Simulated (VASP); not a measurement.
S at a quarter monolayer on a four-layer 2×2 slab of Au (fcc) (111), all atoms relaxed. Level of theory: PBE GGA, VASP's PBE PAW potentials (set 64) (plane waves; VASP). Run with PREC = Normal, EDIFF = 1E-5, 400 eV cut-off, 5×5×1 Γ-centred mesh, first-order Methfessel-Paxton smearing of 0.10 eV, potentials Au S.

| starting site | energy above the best site (eV) | Au neighbours at the end | shortest bond to Au (Å) | height above the top layer (Å) | change of the top face's work function (eV) |
|---|---|---|---|---|---|
| bridge | 0.00 | … | … | … | … |
| hcp | 0.22 | 3 | 2.40 | 1.67 | +0.22 |

Complete the blanks.

- bridge, Au neighbours at the end: 3
- bridge, shortest bond to Au (Å): 2.37
- bridge, height above the top layer (Å): 1.64
- bridge, change of the top face's work function (eV): +0.08

The S atom started on the bridge slid into a threefold hollow, so its row doesn't describe S on a bridge site.

Runs of the series that failed, ran out of time, didn't relax or are held back are left out.
